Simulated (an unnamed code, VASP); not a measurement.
# ReRh in two plane-wave programs, part 2 of 2

Wanted: the spread between two codes on one cell, functional and k mesh. The cell is generated by rule, not measured, and may not be a known phase. The cell is taken from a series of runs on this material, whose earlier steps may have relaxed, scaled, displaced or heated it; both programs get it as it stands.

VASP 6.6.1 and the unnamed code.

So far: Starting point; VASP: relaxation of cell and atoms, PBE.

The structure was built from a prototype and need not be the compound's stable phase.

## (3) the unnamed code: relaxation of cell and atoms, PBE

Level of this step: the unnamed code beside VASP: Kohn-Sham DFT, plane waves, PBE (unnamed code).

The unnamed code runs on its PAW jth soft_2 files.

The same cell, functional, mesh and smearing now go to the unnamed code, which takes its cutoff from its data sets.

Contents of input.yaml:

```yaml
crystal:
  lattice:
    - [3.0931822552, 0.0, 0.0]
    - [0.0, 3.0931822552, 0.0]
    - [0.0, 0.0, 3.0931822552]
  atoms:
    - { symbol: Re, position: [0.0, 0.0, 0.0] }
    - { symbol: Rh, position: [0.5, 0.5, 0.5] }
kpoints:
  mp_grid: { grid: [10, 10, 10] }
hamiltonian:
  xc: pbe
  pseudopotentials: { kind: paw, source: jth }
scf:
  occupations: { method: gaussian, width: 0.1 }
output:
  forces: true
  stress: true
  eigenvalues: true
relax:
  adjacent_minimum: "off"
  f_tol: 0.003
  max_steps: 80
  cell: { stress_tol: 0.03 }
```

Started as:

```sh
$ dft run input.yaml --threads 4 --pin off --max-ram 8192MiB --backend cpu --events-out ev --progress --plain --runs-dir out
```

Numbers of over 12 decimals in the logs are rounded to 6 here.

The program printed:

```text
Warning: <dir> the checks of this Re dataset prove no rule for summing its radial tables, as where they were carried onto another mesh than they were made on, and Gregory's rule is taken, under which a leading mesh point left out moves its sums only by what lay on the interval it spanned. That does not make them correct, and they differ from Quantum ESPRESSO's on this file; a re-export a fraction of a mesh step off can move them. hamiltonian.pseudopotentials.radial_quadrature: simpson_from_first_knot sums it by `pw.x`'s rule; on a PAW file no value gives `pw.x`'s numbers. What more to know: hamiltonian.pseudopotentials.radial_quadrature, in the input reference
Warning: <dir> the checks of this Rh dataset prove no rule for summing its radial tables, as where they were carried onto another mesh than they were made on, and Gregory's rule is taken, under which a leading mesh point left out moves its sums only by what lay on the interval it spanned. That does not make them correct, and they differ from Quantum ESPRESSO's on this file; a re-export a fraction of a mesh step off can move them. hamiltonian.pseudopotentials.radial_quadrature: simpson_from_first_knot sums it by `pw.x`'s rule; on a PAW file no value gives `pw.x`'s numbers. What more to know: hamiltonian.pseudopotentials.radial_quadrature, in the input reference
Engine: dft, x86_64-unknown-linux-gnu
Pseudopotentials: kind: paw
Pseudopotential: Re, paw, valence charge 15, recommended cutoff 1290 eV (normal), Re.paw
Pseudopotential: Rh, paw, valence charge 17, recommended cutoff 2100 eV (normal), Rh.paw
Functional definition: PBE
  parameter kappa = 0.804
  parameter beta = 0.066725
  exchange = pbe_x(kappa = kappa, mu = beta*pi^2/3)
  correlation = pbe_c(beta = beta)
Crystal: 2 atoms, lattice volume = 29.595 Å³
Basis set: ecut = 2100 eV, 6451 PW (Γ), exchange–correlation on 96×96×96 points (8 copies of the dense FFT grid, shifted against one another)
Bands: 20, of which v1, the nominal top of the filled ones, is band 16 counted from 1 (15 counted from 0)
Symmetry: 48 space group operations
Space group: Pm-3m (ITA 221), of the structure as read, at distance tolerance 3.1e-5 Å
k-points: 56 of 1000
Non-local potential: Re, projectors of the file, l = 0: 2, l = 1: 2, l = 2: 2
Non-local potential: Rh, projectors of the file, l = 0: 2, l = 1: 2, l = 2: 2
PAW form: soft (Blöchl's): semilocal exchange-correlation on the pseudo side does not see the compensation charge
PAW one-centre angular grid: Re, 590 points (default); XC on 96 Gauss nodes
PAW one-centre angular grid: Rh, 590 points (default); XC on 64 Gauss nodes
Initial density: superposition of atomic densities (chi_scale 0.1, normalization cell, long waves kept (reshape's long-wave potential 0.00 eV rms))
Initial wavefunctions: pseudopotential atomic-orbital guess
Functional: x = pbe(κ = 0.804, μ = 0.219515), c = pbe(β = 0.066725)
SCF iter   1: F=—  HF=-17223.651858 eV  |F-HF|=—  |Δ(HF+E_count)|=         —  Δρ=2.22e-1  dr2=2.37e1  ethr=3.10e-3  ⟨swp⟩=7.7  Hψ=6538  notcnv=0
preconditioner: auto → none  [metal: Δε(μ)=0.016 eV  Ē_g=5.797 eV  σ=0.100 eV  W_gap=0.09  n_scr=6 (ndim 8)  ℏωp=27.3 eV  f_vac=0.000  D(μ)=3.54/eV (n_scr^D=56)  sad-step TF]
SCF iter   2: F=—  HF=-17221.999992 eV  |F-HF|=—  |Δ(HF+E_count)|=    1.65e0  Δρ=1.47e-1  dr2=1.10e1  ethr=3.10e-3  ⟨swp⟩=2.5  Hψ=2335  notcnv=0
SCF iter   3: F=—  HF=-17220.898263 eV  |F-HF|=—  |Δ(HF+E_count)|=    1.10e0  Δρ=1.29e-2  dr2=1.30e-2  ethr=3.10e-3  ⟨swp⟩=2.2  Hψ=1808  notcnv=0
SCF iter   4: F=—  HF=-17220.902486 eV  |F-HF|=—  |Δ(HF+E_count)|=   4.22e-3  Δρ=3.27e-3  dr2=2.33e-3  ethr=4.05e-5  ⟨swp⟩=2.0  Hψ=2628  notcnv=0
SCF iter   5: F=—  HF=-17220.902436 eV  |F-HF|=—  |Δ(HF+E_count)|=   5.00e-5  Δρ=9.08e-4  dr2=3.68e-4  ethr=7.27e-6  ⟨swp⟩=2.0  Hψ=1666  notcnv=0  defer=1
SCF iter   6: F=—  HF=-17220.902395 eV  |F-HF|=—  |Δ(HF+E_count)|=   4.09e-5  Δρ=1.30e-4  dr2=4.61e-6  ethr=1.15e-6  ⟨swp⟩=1.8  Hψ=1389  notcnv=0  defer=1
SCF iter   7: F=—  HF=-17220.902511 eV  |F-HF|=—  |Δ(HF+E_count)|=   1.16e-4  Δρ=2.25e-5  dr2=1.12e-7  ethr=1.44e-8  ⟨swp⟩=2.1  Hψ=1592  notcnv=0  defer=1
SCF iter   8: F=-17220.902511 eV  HF=-17220.902511 eV  |F-HF|=9.32e-9  |Δ(HF+E_count)|=   1.88e-8  Δρ=4.67e-6  dr2=1.05e-8  ethr=3.13e-10  ⟨swp⟩=6.9  Hψ=5917  notcnv=0
SCF 1 converged in 8 iterations: F = -17220.902511 eV  dr2 = 1.05e-8
  greatest PAW one-centre occupation: 0.998 electrons in one spin orbital (limit 2), on the Rh atom at site 1 (counted from 0), in its partial waves of l = 0
relax step   1: F+E_penalty+E_count = -17220.90251073 eV  Δ(F+E_penalty+E_count) = +0.000e0 eV  max|allowed force component| = 1.473e-29 eV/Å  Δτ_max = 0.0000 Å  P = -0.494 GPa  Ω = 29.595 Å³  (8 SCF iters, dr2 threshold 1.00e-7 eV, accepted)
[...]
relax step   2: F+E_penalty+E_count = -17220.90236730 eV  Δ(F+E_penalty+E_count) = +1.434e-4 eV  max|allowed force component| = 3.550e-30 eV/Å  Δτ_max = 0.0000 Å  P = +0.857 GPa  Ω = 29.461 Å³  energy of the carried Pulay correction = +5.871e-6 eV  (6 SCF iters, dr2 threshold 2.00e-7 eV, rejected (line search))
[...]
relax step   3: F+E_penalty+E_count = -17220.90258930 eV  Δ(F+E_penalty+E_count) = -7.857e-5 eV  max|allowed force component| = 1.262e-29 eV/Å  Δτ_max = 0.0000 Å  P = -0.003 GPa  Ω = 29.546 Å³  energy of the carried Pulay correction = +2.150e-6 eV  (7 SCF iters, accepted)
[...]
relax step   4: F+E_penalty+E_count = -17220.90258704 eV  Δ(F+E_penalty+E_count) = +2.262e-6 eV  max|allowed force component| = 1.473e-29 eV/Å  Δτ_max = 0.0000 Å  P = -0.003 GPa  Ω = 29.546 Å³  stress off target by 2.89e-3 GPa  SCF on the basis re-selected at this cell (its energy is not comparable with the rows above)  (8 SCF iters)
basis re-selected at this cell: Δ(F+E_penalty+E_count) = +2.262e-6 eV, ΔP = -0.000 GPa vs the last step (what re-selecting the basis moved, of the pressure what is left beyond the Pulay correction that the steps carried, after the strain that the cell walked since its last selection, with what the two solves' SCF thresholds leave and, on support functions, any second-order correction that the steps lacked; it is no m [...]
SCF converged after 8 iterations
Free energy (F): -17220.902587 eV
Harris-Foulkes:  -17220.902587 eV  (|F-HF|=7.28e-12)
Internal energy: -17220.890666 eV  (E = F + TS)
E sigma→0 (E₀):  -17220.896627 eV
Entropy (-TS):   -0.011921 eV (-5.960 meV/atom)
Fermi energy:    22.583581 eV
--- Per-component energies (eV) ---
  E_band       = -182.517026
  E_kinetic    = 907.920927
  E_local      = -2624.862286  (includes V_loc(G=0)·N_el)
  E_nonlocal   = 799.549291
  E_hartree    = 853.890456
  E_xc         = -476.315077
  E_vxc        = -470.275926  (∫ρ·V_xc dr)
  E_paw        = -12332.121838  (= ΣΔE_a)
  E_vpaw       = -502.629969  (= ΣTr[D̂ρ^β])
  E_aug_tail   = 0.000026  (compensation charges beyond the density's cutoff)
  E_ewald      = -4348.952165
  E_smearing   = -0.011921  (= −TS)
  E_closure    = 0.000000  (closes the sum)
  Σ components = -17220.902587   (vs F -17220.902587, Δ=0.00e0)
--- Forces (eV/Å), atoms counted from 1 ---
  atom   1  Re    -0.00000000     0.00000000    -0.00000000
  atom   2  Rh     0.00000000     0.00000000     0.00000000
  max |Σ_I F_I| component: 2.10e-29 eV/Å
--- Stress (GPa, compression-positive) ---
       -0.002891       0.000000       0.000000
        0.000000      -0.002891      -0.000000
        0.000000      -0.000000      -0.002891
  P = ⅓ Tr σ = -0.0029 GPa (-0.029 kbar)
--- Band table (eV; the first three rows and the last of 56) ---
  k-point 0: bands = [... 12 lower, 19.6398, 19.6398, 22.6053, 22.6053, 24.9972, 24.9972, 24.9972, 31.0080]
  k-point 1: bands = [... 12 lower, 19.6318, 19.7199, 22.3849, 22.6872, 24.4949, 24.4949, 24.8543, 30.1957]
  k-point 2: bands = [... 12 lower, 19.6287, 19.9505, 21.7795, 22.9043, 23.4627, 23.4627, 24.4627, 28.4810]
  k-point 55: bands = [... 12 lower, 18.9128, 18.9128, 21.9377, 21.9377, 24.8031, 24.8031, 29.8020, 30.3918]
--- Relaxed structure (3 steps of the walk, 2 accepted, 1 SCFs on fresh bases) ---
  F+E_penalty+E_count = -17220.90258704 eV   max|allowed force component| = 1.473e-29 eV/Å   (the final SCF, on the basis selected at the relaxed cell)
  cell:  # Å, volume = 29.5457 Å³
    - [3.091468, 0, 0.0]
    - [0, 3.091468, 0]
    - [0.0, 0, 3.091468]
  atoms:
    - { symbol: Re, position: [0, 0, 0] }
    - { symbol: Rh, position: [0.500000, 0.500000, 0.500000] }
```

Elapsed: 30 s, on 4 threads of Intel Xeon at 2.70GHz, shared host; peak memory 0.76 GiB.

The column dr2 measures how far the density is from self-consistency, as an energy; F and HF (Harris–Foulkes) agree once it is small.

## (4) Side by side

Known differences besides the potentials themselves: the data sets hold 32 valence electrons in the unnamed code (on its PAW jth soft_2 files) and 22 in VASP; the cutoff is 2100 eV in the unnamed code and 600 eV in VASP; the unnamed code adds a Pulay correction to the stress that steers its cell, VASP none. Total energies have different zeros and are not compared.

Both answers:

```tsv
quantity	unnamed code	VASP	difference
volume (Å³)	29.55	29.53	+0.04 %
edge a after relaxation, in the typed setting (Å)	3.091	3.091	+0.01 %
```

## (5) Results

| Item | Value |
| --- | --- |
| difference in volume (relaxation of cell and atoms, PBE) | 0.037 % |

What this shows: The difference in volume is 0.037 % (relaxation of cell and atoms, PBE), within the 1.2 % picked in this series as the mark of a large difference, as far as the stopping tolerances let one tell. The data sets hold unlike numbers of valence electrons (32 in the unnamed code and 22 in VASP), so part of the differences may come from the potentials. How closely two codes agree says nothing of how well the functional describes the real material.

[Lines on the potential files, build, host, timing and source positions are cut from VASP's logs without a mark.]

[Logs are printed without paths, hosts, clocks, repeated set-up lines and the standing remarks that a program may print on its own settings, such as how far it seeks lower states.]

[Hosts, paths, dates, database ids (printed as entryN), source tags and the programs' standing remarks are cut or masked in the printed files.]

[VASP runs that did not converge can be left out without a line of their own.]
